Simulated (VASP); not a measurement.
## BiP: structure and properties in VASP

Wanted: the relaxed cell of BiP and its properties. The steps: rough relaxation of the start cell, relaxing cell and atoms (RPBE), second relaxation, density, ELF and potential (RPBE), bands along the symmetry lines (RPBE), total and projected DOS (RPBE), zone-centre phonons (RPBE), volume scan with RPBE and fit for RPBE. The cell is invented: it takes the structure of a Materials Project entry for Bi (space group 229 there), with some of its atoms replaced by other elements, volume scaled by an estimate. It may not be a known or stable phase. Left out of this account: 1 further run (bands with RPBE: it shows nothing beyond the runs told).

Method: RPBE; plane waves and PAW (Bi_d, P); invented cell, in VASP 6.6.1.

This is a report of a sequence of runs, with most program output left out.

### 1. The starting structure

Before any relaxation, the start is as follows. It takes space group P4mm (No. 99, tetragonal). That holds within 0.01 Å; VASP, at its tighter tolerance, finds 2 operations. The conventional cell has a = 3.597 Å, b = 3.597 Å, c = 3.597 Å, α = 90.00°, β = 90.00°, γ = 90.00°. Bi has 8 P at 3.11 to 3.12 Å nearest. Nearest to P lie 8 Bi at 3.11 to 3.12 Å. It derives from Bi. it takes the structure of a Materials Project entry for Bi (space group 229 there), with some of its atoms replaced by other elements, volume scaled by an estimate. Farther neighbours are not listed. That group holds within 0.01 Å; judged at 0.001 Å it is Cm (No. 8).

### 2. Rough relaxation of the start cell

The start is only an estimate, so a cheap relaxation brings it near a minimum before any careful run. RPBE by itself binds more weakly than PBE and expands cells.

The input, INCAR:

```
SYSTEM = BiP
PREC = Normal
ENCUT = 400
EDIFF = 1E-05
NELM = 60
ISMEAR = 0
SIGMA = 0.05
LREAL = .FALSE.
ALGO = Fast
GGA = RP
NBANDS = 16
LORBIT = 11
LWAVE = .FALSE.
LCHARG = .FALSE.
IBRION = 2
NSW = 40
ISIF = 3
EDIFFG = -0.04
```

The input, POSCAR:

```
BiP
1.0
    3.5971690000      0.0000000000      0.0000000000
    0.0000000000      3.5971690000      0.0000000000
    0.0000000000      0.0000000000      3.5971690000
Bi P
1 1
Direct
   -0.0028730000      0.0016370000      0.0006490000
    0.4985200000      0.5012200000      0.5002340000
```

The input, KPOINTS:

```
Automatic mesh
0
Gamma
5 5 5
0 0 0
```

PAW data sets: Bi_d and P (PBE family, release 64).

On the command line:

```console
$ mpirun -np 1 vasp_std
```

The job ended after 14 s (1 MPI rank of Intel Xeon Platinum 8259CL at 2.50GHz (Skylake/Cascade Lake), shared host; peak memory 0.13 GiB).

The k-mesh is coarse for a metal. This relaxation is a rough one on cheap settings, only to bring the start near its minimum. The PAW data sets were made with PBE, which is usual practice but a small mismatch for other functionals. The run keeps the 2 symmetry operations of its start, so it cannot find a distortion of lower symmetry.

Step by step:

| step | energy less that of the first step (eV) | largest force (eV/Å) | pressure (GPa) | volume (Å³) |
| --- | --- | --- | --- | --- |
| 1 | 0.0000 | 0.0114 | 1.45 | 46.55 |
| 2 | -0.0033 | 0.0084 | -0.69 | 47.98 |
| 3 | -0.0043 | 0.0176 | -0.04 | 47.51 |

| cell as run | before | after | change |
| --- | --- | --- | --- |
| a (Å) | 3.597 | 3.622 | +0.7 % |
| b (Å) | 3.597 | 3.622 | +0.7 % |
| c (Å) | 3.597 | 3.622 | +0.7 % |
| volume (Å³/atom) | 23.27 | 23.75 | +2.1 % |

Final coordinates:

```cif
data_structure
_symmetry_space_group_name_H-M 'P 1'
_symmetry_Int_Tables_number 1
_cell_length_a 3.6218
_cell_length_b 3.6218
_cell_length_c 3.6218
_cell_angle_alpha 90.000
_cell_angle_beta 90.000
_cell_angle_gamma 90.000
_cell_volume 47.51
loop_
_atom_site_label
_atom_site_type_symbol
_atom_site_fract_x
_atom_site_fract_y
_atom_site_fract_z
_atom_site_occupancy
Bi1 Bi 0.99703 0.00167 0.00068 1
P2 P 0.49861 0.50119 0.50020 1
```

Numbers from this step:

```yaml
electrons: 20
bands: 16
irreducible_k_points: 39
symmetry_operations: 2
free_energy_toten: -7.572 eV
energy_at_zero_smearing: -7.570 eV
fermi_energy: 7.956 eV
pressure: -0.04111 GPa
metallic: yes
scf_cycles_over_all_ionic_steps: 27
```

It ends with a largest force of 0.018 eV/Å and a pressure of -0.04 GPa.

### 3. Relaxing cell and atoms (RPBE)

Properties are meant for the cell that this level of theory prefers, so cell and atoms are relaxed first (ISIF = 3) until forces and stress are small; EDIFFG sets the threshold.

The input, INCAR:

```
SYSTEM = BiP
PREC = Accurate
ENCUT = 400
EDIFF = 1E-06
NELM = 100
ISMEAR = 0
SIGMA = 0.05
LREAL = .FALSE.
ALGO = Normal
GGA = RP
NBANDS = 16
LORBIT = 11
LWAVE = .FALSE.
LCHARG = .FALSE.
IBRION = 2
NSW = 60
ISIF = 3
EDIFFG = -0.01
```

The input, POSCAR:

```
BiP
1.0
    3.6217529300      0.0000000000      0.0000000000
    0.0000000000      3.6217529300      0.0000000000
    0.0000000000      0.0000000000      3.6217538800
Bi P
1 1
Direct
    0.5000000000      0.5000000000      0.9970320420
    0.0000000000      0.0000000000      0.4986149580
```

The input, KPOINTS:

```
Automatic mesh
0
Gamma
7 7 7
0 0 0
```

The cell reached was symmetrised within 0.01 Å before this step, which raises the operations from 2 to 8, which the run then keeps.

On the command line:

```console
$ mpirun -np 1 vasp_std
```

Wall time 18 s (1 MPI rank); peak memory 0.15 GiB.

The run keeps the 8 symmetry operations of its start, so it cannot find a distortion of lower symmetry.

Step by step:

| step | energy less that of the first step (eV) | largest force (eV/Å) | pressure (GPa) | volume (Å³) |
| --- | --- | --- | --- | --- |
| 1 | 0.0000 | 0.0050 | -0.79 | 47.51 |
| 2 | -0.0012 | 0.0048 | 0.34 | 46.71 |
| 3 | -0.0014 | 0.0051 | 0.00 | 46.94 |

| conventional cell, symmetrised | before | after | change |
| --- | --- | --- | --- |
| a (Å) | 3.622 | 3.607 | -0.4 % |
| b (Å) | 3.622 | 3.607 | -0.4 % |
| c (Å) | 3.622 | 3.607 | -0.4 % |
| volume (Å³/atom) | 23.75 | 23.47 | -1.2 % |

Final coordinates:

```
Bi P
1.0
     3.60723    0.00000    0.00000
     0.00000    3.60723    0.00000
     0.00000    0.00000    3.60723
Bi P
1 1
Direct
  0.50000 0.50000 0.99699
  0.00000 0.00000 0.49866
```

This step gave:

| Item | Value |
| --- | --- |
| irreducible k-points | 40 |
| symmetry operations | 8 |
| free energy (TOTEN) | -7.674 eV |
| energy at zero smearing | -7.673 eV |
| Fermi energy | 8.019 eV |
| pressure | 0.002465 GPa |

It ends with a largest force of 0.005 eV/Å and a pressure of 0.00 GPa.

### 4. Second relaxation

The basis stayed that of the start cell while the cell moved. A rerun from the cell reached resets it; the error of the finite cutoff stays.

INCAR is that of step 3.

The input, POSCAR:

```
BiP
1.0
    3.6072343946      0.0000000000      0.0000000000
    0.0000000000      3.6072343946      0.0000000000
    0.0000000000      0.0000000000      3.6072318483
Bi P
1 1
Direct
    0.5000000000      0.5000000000      0.9969850481
    0.0000000000      0.0000000000      0.4986619519
```

KPOINTS is that of step 3.

On the command line:

```console
$ mpirun -np 1 vasp_std
```

The job ended after 8.8 s (1 MPI rank; peak memory 0.15 GiB).

Little changed from the start: no atom moved by 0.005 Å and no cell edge by 0.1 %.

This step gave:

- pressure: -0.01847 GPa
- SCF cycles over all ionic steps: 12

It ends with a largest force of 0.005 eV/Å and a pressure of -0.02 GPa. The volume moved by under 0.01 %: the run met its threshold at the first step.

### 5. Density, ELF and potential (RPBE)

A single point on the relaxed cell gives a clean self-consistent state, with density, ELF and potential written out.

Changes to INCAR since step 4:

```diff
@@ -13,6 +13,5 @@
 LWAVE = .FALSE.
-LCHARG = .FALSE.
-IBRION = 2
-NSW = 60
-ISIF = 3
-EDIFFG = -0.01
+LCHARG = .TRUE.
+ISIF = 2
+LELF = .TRUE.
+LVHAR = .TRUE.
```

POSCAR is that of step 4.

KPOINTS is that of step 4.

On the command line:

```console
$ mpirun -np 1 vasp_std
```

Run time: 9 s. Hardware: 1 MPI rank; peak memory 0.14 GiB.

Numbers from this step:

```
SCF cycles : 12
```

Valence electrons inside each PAW sphere by angular momentum. Sphere charges, by row:

| atom | s (e) | p (e) | d (e) | tot (e) |
| --- | --- | --- | --- | --- |
| Bi1 | 1.595 | 1.094 | 9.949 | 12.64 |
| P2 | 1.123 | 1.272 | 0 | 2.395 |

Electrostatic potential energy in the ac plane at fractional y = 0.000, with atoms of P within 0.2 Å of it. With pseudopotentials it is smooth inside the atoms' cores, unlike the true potential.

Ten even steps from '0' (-85 eV) to '9' (3 eV), each cell a mean:
```
99999999999999
99999999999999
89999999999999
67899999999986
12589999999752
00379999999620
00279999999620
01489999999731
45799999999875
88999999999998
99999999999999
99999999999999
99999999999999
```
Columns run along a (3.6 Å; values clipped at the 3rd and 97th percentile), rows up along c (3.6 Å). Atoms in or near the plane, at fractional coordinates: P at (0.00, 0.50).

ELF in the ac plane at fractional y = 0.000, with atoms of P within 0.2 Å of it. It is the smooth field of the valence electrons, not physical close to the nuclei.

Ten even steps from '_' (0.11) to '@' (0.82), each cell a mean:
```
....____________________....
++====::..__________..--====
@@%%%%**--..______::==##%%@@
@@@@@@%%**::____..--**@@@@@@
##%%@@@@%%==____..++%%@@@@%%
--++%%@@%%==____..**@@@@%%++
::++%%@@%%==____..**@@@@##==
**##@@@@%%==____..++%%@@@@##
@@@@@@@@##--____..==##@@@@@@
@@@@@@##==::______::++%%@@@@
##**++==::..______..::==****
::......______________....::
____________________________
```
Columns run along a (3.6 Å), rows up along c (3.6 Å). Atoms in or near the plane, at fractional coordinates: P at (0.00, 0.50).

Valence density in the ac plane at fractional y = 0.000, with atoms of P within 0.2 Å of it. It is the smooth field of the valence electrons, not physical close to the nuclei.

Ten even steps from '0' (-0.17 e/Å³) to '9' (0.66 e/Å³), each cell a mean:
```
33333333333333
44333333333344
66543333334556
99864333334689
89975433345898
15986433346984
04986433346983
68985433346997
99865333345799
77654333334567
54433333333445
33333333333333
33333333333333
```
Columns run along a (3.6 Å), rows up along c (3.6 Å). Atoms in or near the plane, at fractional coordinates: P at (0.00, 0.50).

In this run the pressure is -0.02 GPa, small enough to go on.

### 6. Bands along the symmetry lines (RPBE)

Levels along the symmetry lines show where the bands peak and cross; KPOINTS_OPT computes them in the converged potential.

The input, INCAR:

```
SYSTEM = BiP
PREC = Accurate
ENCUT = 400
EDIFF = 1E-06
NELM = 100
ISMEAR = 0
SIGMA = 0.05
LREAL = .FALSE.
ALGO = Normal
GGA = RP
NBANDS = 22
LORBIT = 11
LWAVE = .FALSE.
LCHARG = .FALSE.
```

POSCAR is that of step 5.

KPOINTS is that of step 5.

The input, KPOINTS_OPT:

```
Line mode
16
Line-mode
Reciprocal
  0.00000000   0.00000000   0.00000000 GAMMA
  0.00000000   0.50000000   0.00000000 X

  0.00000000   0.50000000   0.00000000 X
  0.50000000   0.50000000   0.00000000 M

  0.50000000   0.50000000   0.00000000 M
  0.00000000   0.00000000   0.00000000 GAMMA

  0.00000000   0.00000000   0.00000000 GAMMA
  0.50000000   0.50000000   0.50000000 R

  0.50000000   0.50000000   0.50000000 R
  0.00000000   0.50000000   0.00000000 X

  0.50000000   0.50000000   0.00000000 M
  0.50000000   0.50000000   0.50000000 R
```

On the command line:

```console
$ mpirun -np 1 vasp_std
```

Wall time 26 s (1 MPI rank); peak memory 0.16 GiB.

Within 0.02 Å the cell has space group Pm-3m; at a tight tolerance a small distortion makes it P4mm. Spin-orbit coupling is off here; with elements this heavy it splits and shifts levels by tenths of an eV or more.

This step gave:

```
bands    : 22
pressure : -0.03009 GPa
```

Electronic bands along the path, in eV, zero at the Fermi level; # counts the bands kept:

| point | #1 | #2 | #3 | #4 | #5 | #6 | #7 | #8 |
| --- | --- | --- | --- | --- | --- | --- | --- | --- |
| Γ | -6.79 | -1.89 | -1.89 | -1.89 | 3.79 | 3.79 | 5.75 | 5.75 |
| 0.47 of the way | -8.14 | -1.98 | -1.29 | -1.29 | 3.07 | 4.17 | 4.17 | 4.26 |
| X | -10.62 | -0.37 | -0.24 | 0.18 | 0.18 | 1.78 | 1.78 | 5.30 |
| 0.53 of the way | -9.99 | -3.77 | -3.61 | 0.40 | 2.57 | 2.60 | 3.15 | 7.25 |
| M | -9.21 | -5.54 | -5.54 | 0.61 | 3.53 | 3.87 | 3.87 | 6.53 |
| 0.53 of the way | -8.45 | -4.00 | -0.75 | -0.17 | 0.79 | 3.71 | 4.64 | 6.21 |
| Γ | -6.79 | -1.89 | -1.89 | -1.89 | 3.79 | 3.79 | 5.75 | 5.75 |
| 0.53 of the way | -8.71 | -3.49 | -3.49 | -1.68 | 1.62 | 1.62 | 3.64 | 8.73 |
| R | -8.56 | -2.60 | -2.60 | -2.59 | -2.51 | -2.50 | -2.50 | 14.70 |
| 0.53 of the way | -9.70 | -3.53 | -3.26 | -1.44 | -0.74 | 2.67 | 3.88 | 8.66 |
| X | -10.62 | -0.37 | -0.24 | 0.18 | 0.18 | 1.78 | 1.78 | 5.30 |
| jump to M | -9.21 | -5.54 | -5.54 | 0.61 | 3.53 | 3.87 | 3.87 | 6.53 |
| 0.53 of the way | -8.88 | -4.67 | -4.67 | -1.40 | -0.48 | 0.60 | 0.60 | 10.13 |
| R | -8.56 | -2.60 | -2.60 | -2.59 | -2.51 | -2.50 | -2.50 | 14.70 |

Of the projections kept (Bi, P), the largest for each band there; the rest of the weight can lie on other orbitals:

| point | #1 | #2 | #3 | #4 | #5 | #6 | #7 | #8 |
| --- | --- | --- | --- | --- | --- | --- | --- | --- |
| Γ | P 0.54 | P 0.56 | P 0.56 | P 0.56 | Bi 1.00 | Bi 1.00 | Bi 0.64 | Bi 0.64 |
| X | P 0.88 | P 0.63 | Bi 0.64 | P 0.94 | P 0.94 | Bi 1.00 | Bi 1.00 | - |
| M | P 0.97 | Bi 0.60 | Bi 0.60 | P 1.00 | Bi 1.00 | Bi 0.52 | Bi 0.52 | P 0.57 |
| Γ | P 0.54 | P 0.56 | P 0.56 | P 0.56 | Bi 1.00 | Bi 1.00 | Bi 0.64 | Bi 0.64 |
| R | P 1.00 | P 0.83 | P 0.83 | P 0.88 | Bi 1.00 | Bi 0.96 | Bi 0.96 | P 0.68 |
| X | P 0.88 | P 0.63 | Bi 0.64 | P 0.94 | P 0.94 | Bi 1.00 | Bi 1.00 | - |

There is no gap at this level.

### 7. Total and projected DOS (RPBE)

A density of states needs more k-points than a total energy; ISMEAR = -5 takes tetrahedra, and LORBIT projects the states on the PAW spheres. The mesh is finer than in the run before.

Changes to INCAR since step 6:

```diff
@@ -5,3 +5,3 @@
 NELM = 100
-ISMEAR = 0
+ISMEAR = -5
 SIGMA = 0.05
@@ -14 +14,2 @@
 LCHARG = .FALSE.
+NEDOS = 2001
```

POSCAR is that of step 6.

The input, KPOINTS:

```
Automatic mesh
0
Gamma
11 11 11
0 0 0
```

On the command line:

```console
$ mpirun -np 1 vasp_std
```

Wall time 39 s (1 MPI rank); peak memory 0.2 GiB.

With tetrahedra the forces and stress of a metal are not exact derivatives of the energy.

This step gave:

```yaml
scf_cycles: 14
irreducible_k_points: 126
free_energy_toten: -7.646 eV
fermi_energy: 7.943 eV
pressure: 0.1665 GPa
dos_at_the_fermi_level: 1.832 states/eV/cell
```

The density of states has structure finer than the step of the table below, so its rows give means over 1 eV, whole bins alone (the curve runs from -12.0 to 7.98 eV). Peaks (eV: height): total -9.2: 2.07, 0.0: 1.85, 2.8: 2.07, 4.0: 2.18; Bi p -3.8: 0.322, 1.9: 0.464, 2.9: 0.658, 4.0: 0.784; P p 0.0: 0.580, 1.9: 0.269, 2.8: 0.410, 4.0: 0.442; P s -9.2: 0.927; Bi s -10.4: 0.491, -8.9: 0.256.

States under -12.0 eV and over 8.0 eV are left out. The density of states by energy, zero at the Fermi level; means over each step; values in states/eV/cell:

| energy (eV) | total | Bi p | P p | P s | Bi s |
| --- | --- | --- | --- | --- | --- |
| -11 | 0.682 | 0.00790 | 0.00777 | 0.0389 | 0.412 |
| -10 | 0.734 | 0.0182 | 0.00373 | 0.164 | 0.291 |
| -9 | 1.34 | 0.0232 | 0.00483 | 0.577 | 0.201 |
| -8 | 0.256 | 0.00473 | 0.00190 | 0.0939 | 0.0748 |
| -7 | 0.0489 | 5.3e-4 | 2.9e-4 | 0.0191 | 0.0162 |
| -6 | 0 | 0 | 0 | 0 | 0 |
| -5 | 0.438 | 0.0917 | 0.0663 | 0.00541 | 0.00446 |
| -4 | 1.33 | 0.267 | 0.213 | 0.0297 | 0.0268 |
| -3 | 1.03 | 0.191 | 0.183 | 0.0335 | 0.0374 |
| -2 | 1.14 | 0.186 | 0.245 | 0.0265 | 0.0352 |
| -1 | 1.28 | 0.191 | 0.322 | 0.0189 | 0.0322 |
| 0 | 1.34 | 0.171 | 0.394 | 0.0112 | 0.0313 |
| 1 | 0.873 | 0.266 | 0.125 | 0.0203 | 0.00921 |
| 2 | 1.27 | 0.396 | 0.207 | 0.0329 | 0.0126 |
| 3 | 1.56 | 0.548 | 0.278 | 0.0230 | 0.00772 |
| 4 | 1.54 | 0.530 | 0.313 | 0.00790 | 0.00786 |
| 5 | 0.414 | 0.0908 | 0.0609 | 7.4e-4 | 6.4e-4 |
| 6 | 0.433 | 0.0366 | 0.0239 | 3.7e-4 | 3.0e-4 |
| 7 | 0.741 | 0.0267 | 0.0458 | 0.0135 | 0.00220 |

The finer mesh and the other smearing move the Fermi level by -0.08 eV from the 7×7×7 run, one measure of the sampling error in the zero of the bands above. Of the states within 0.3 eV of the Fermi level, the largest shares in the PAW spheres are P p 30 % and Bi p 12 %. The rest lies in smaller channels or between the spheres.

### 8. Zone-centre phonons (RPBE)

Zone-centre modes test whether the atoms sit at a minimum within this cell. IBRION = 8 takes the force constants from linear response, which needs tightly converged orbitals.

The input, INCAR:

```
SYSTEM = BiP
PREC = Accurate
ENCUT = 400
EDIFF = 1E-08
NELM = 100
ISMEAR = 1
SIGMA = 0.2
LREAL = .FALSE.
ALGO = Normal
GGA = RP
NBANDS = 16
LORBIT = 11
LWAVE = .FALSE.
LCHARG = .FALSE.
IBRION = 8
ISIF = 2
```

POSCAR is that of step 7.

KPOINTS is that of step 7.

On the command line:

```console
$ mpirun -np 1 vasp_std
```

It took 5.1 min on 1 MPI rank; peak memory 0.56 GiB.

Energies printed during the response cycles are not total energies of the cell.

Numbers from this step:

- bands: 16
- pressure of the cell: -0.08667 GPa
- largest force of the cell: 0.004086 eV/Å
- Fermi energy: 7.991 eV

Modes at Γ, with each element's share of the kinetic energy (negative means imaginary):

| mode | frequency (cm⁻¹) | symmetry | Bi % | P % |
| --- | --- | --- | --- | --- |
| 1 | -87.3 | A1 | 12 | 88 |
| 2 | -87.1 | E | 12 | 88 |
| 3 | -87.1 | E | 12 | 88 |
| 4 | 0.6 | acoustic | 88 | 12 |
| 5 | 0.9 | acoustic | 88 | 12 |
| 6 | 0.9 | acoustic | 88 | 12 |

Displacements in mode 1 (-87.3 cm⁻¹), the largest set to 1:
```
Bi1  0.00  0.00 -0.15
P2   0.00  0.00  1.00
```

Displacements in mode 3 (-87.1 cm⁻¹), the largest set to 1:
```
Bi1  0.00 -0.14  0.00
P2   0.00  1.00  0.00
```

The three acoustic modes lie within 0.9 cm⁻¹ of zero, but 3 optical modes are imaginary, so the cell is a saddle point and not a minimum. By the characters of their eigenvectors the optical modes sort into (cm⁻¹) Raman active: A1 87i, E 87i; infrared active: A1 87i, E 87i.

### 9. Volume scan with RPBE, volume scale 0.94

An equation of state needs energies on both sides of the minimum, all on one mesh and cutoff.

The input, INCAR:

```
SYSTEM = BiP
PREC = Accurate
ENCUT = 400
EDIFF = 1E-06
NELM = 100
ISMEAR = 0
SIGMA = 0.05
LREAL = .FALSE.
ALGO = Normal
GGA = RP
NBANDS = 16
LORBIT = 11
LWAVE = .FALSE.
LCHARG = .FALSE.
ISIF = 2
```

The input, POSCAR:

```
BiP
1.0
    3.5335967038      0.0000000000      0.0000000000
    0.0000000000      3.5335967038      0.0000000000
    0.0000000000      0.0000000000      3.5335942095
Bi P
1 1
Direct
    0.5000000000      0.5000000000      0.9969850481
    0.0000000000      0.0000000000      0.4986619519
```

The input, KPOINTS:

```
Automatic mesh
0
Gamma
7 7 7
0 0 0
```

On the command line:

```console
$ mpirun -np 1 vasp_std
```

The job ended after 8.2 s (1 MPI rank; peak memory 0.14 GiB).

The scan keeps the cell's shape and the fractional positions fixed.

Numbers from this step:

```yaml
scf_cycles: 12
irreducible_k_points: 40
free_energy_toten: -7.635 eV
energy_at_zero_smearing: -7.634 eV
fermi_energy: 8.882 eV
pressure: 4.433 GPa
```

The pressure here is 4.43 GPa.

### 10. Volume scan with RPBE, volume scale 0.96

INCAR is that of step 9.

The input, POSCAR:

```
BiP
1.0
    3.5584820076      0.0000000000      0.0000000000
    0.0000000000      3.5584820076      0.0000000000
    0.0000000000      0.0000000000      3.5584794957
Bi P
1 1
Direct
    0.5000000000      0.5000000000      0.9969850481
    0.0000000000      0.0000000000      0.4986619519
```

KPOINTS is that of step 9.

On the command line:

```console
$ mpirun -np 1 vasp_std
```

Elapsed: 8.2 s, on 1 MPI rank; peak memory 0.14 GiB.

Numbers from this step:

- free energy (TOTEN): -7.657 eV
- energy at zero smearing: -7.655 eV
- Fermi energy: 8.585 eV
- pressure: 2.786 GPa

The pressure falls from 4.43 to 2.79 GPa.

The run ends at a pressure of 2.79 GPa, with forces up to 0.0044 eV/Å.

[end of part 1 of 2]

[Lines on the potential files, build, host, timing and source positions are cut from VASP's logs without a mark.]

[Logs are printed without paths, hosts, clocks, repeated set-up lines and the standing remarks that a program may print on its own settings, such as how far it seeks lower states.]

[Hosts, paths, dates, database ids (printed as entryN), source tags and the programs' standing remarks are cut or masked in the printed files.]

[A measured line is paired with the nearest computed mode of its activity, which favours agreement.]

[In band tables of VASP the shares of atoms and orbitals are scaled to a sum of 1 inside the atoms' spheres.]
